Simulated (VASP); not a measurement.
Method: HSE06 screened hybrid, VASP's PBE PAW potentials (set 64) (plane waves; VASP).

VASP ran on this input.

**INCAR**
```
# general
SYSTEM   = SrTe
PREC     = Accurate
ENCUT    = 520
LREAL    = .FALSE.
LASPH    = .TRUE.   # aspherical one-centre terms
ISYM     = 3

# electronic loop
EDIFF    = 1E-6
NELM     = 60   # most electronic steps
ALGO     = Normal   # blocked Davidson
LMAXMIX  = 4   # l cut-off of mixed one-centre charges

# smearing
ISMEAR   = 0
SIGMA    = 0.05   # width (eV)

# functional
GGA      = PE   # PBE
LHFCALC  = .TRUE.
AEXX     = 0.25
HFSCREEN = 0.2   # 1/Angstrom
PRECFOCK = Fast

# ions
ISIF     = 2

# output
LWAVE    = .FALSE.
LCHARG   = .FALSE.
```

KPOINTS:
```
K-points
0
Gamma
 6 6 6
```

### POSCAR
```
SrTe
1
    0.0000000000     3.2583991800     3.2583991800
    3.2583991800     0.0000000000     3.2583991800
    3.2583991800     3.2583991800     0.0000000000
Sr Te
1 1
Direct
  0.0000000000   0.0000000000   0.0000000000
  0.5000000000   0.5000000000   0.5000000000
```

POTCAR, in this order: Sr_sv Te (PBE.64 set). Program: vasp_std. Read from the step before: WAVECAR.

The resulting files:

File OSZICAR:
```
       N       E                     dE             d eps       ncg     rms          rms(c)
DAV:   1    -0.942516526340E+01   -0.94252E+01   -0.10474E+00   416   0.739E+00    0.102E+01
DAV:   2    -0.943159206707E+01   -0.64268E-02   -0.21232E-02   480   0.118E+00    0.644E+00
DAV:   3    -0.943070939879E+01    0.88267E-03   -0.14641E-03   484   0.319E-01    0.387E+00
DAV:   4    -0.943037730269E+01    0.33210E-03   -0.46685E-04   460   0.158E-01    0.231E+00
DAV:   5    -0.943030194260E+01    0.75360E-04   -0.18986E-04   572   0.878E-02    0.139E+00
DAV:   6    -0.943028137502E+01    0.20568E-04   -0.38835E-05   540   0.420E-02    0.823E-01
DAV:   7    -0.943027739130E+01    0.39837E-05   -0.10076E-05   580   0.226E-02    0.490E-01
DAV:   8    -0.943027686208E+01    0.52922E-06   -0.20083E-06   416   0.109E-02
   1 F= -.94302769E+01 E0= -.94302769E+01  d E =-.328698E-25
```

### OUTCAR
```
------------------------ aborting loop because EDIFF is reached ----------------------------------------
  FORCE on cell =-STRESS in cart. coord.  units (eV):
  Direction    XX          YY          ZZ          XY          YZ          ZX
  --------------------------------------------------------------------------------------
  Total        1.4162920      1.4162920      1.4162920     -0.0000000     -0.0000000     -0.0000000
  in kB       32.7959725     32.7959725     32.7959725     -0.0000000     -0.0000000     -0.0000000
  external PRESSURE =      32.7959725 kB  Pullay stress =       0.0000000 kB
  volume of cell :       69.19
      direct lattice vectors                 reciprocal lattice vectors
     0.000000000  3.258399180  3.258399180    -0.153449584  0.153449584  0.153449584
     3.258399180  0.000000000  3.258399180     0.153449584 -0.153449584  0.153449584
     3.258399180  3.258399180  0.000000000     0.153449584  0.153449584 -0.153449584
 POSITION                                       TOTAL-FORCE (eV/Angst)
 -----------------------------------------------------------------------------------
      0.00000      0.00000      0.00000         0.000000      0.000000      0.000000
      3.25840      3.25840      3.25840        -0.000000     -0.000000     -0.000000
 -----------------------------------------------------------------------------------
    total drift:                               -0.000000     -0.000000     -0.000000
  FREE ENERGIE OF THE ION-ELECTRON SYSTEM (eV)
  ---------------------------------------------------
  free  energy   TOTEN  =        -9.4302768621 eV

  energy  without entropy=       -9.4302768621  energy(sigma->0) =       -9.43027686

  exchange ACFDT corr.  =         0.00000000  see jH, gK, PRB 81, 115126
```
(Selected blocks of OUTCAR.)

The compound is SrTe in the rock salt structure. This cell is one point of a volume scan, at 0.91 of the reference volume. The cell's shape comes from a PBE relaxation.
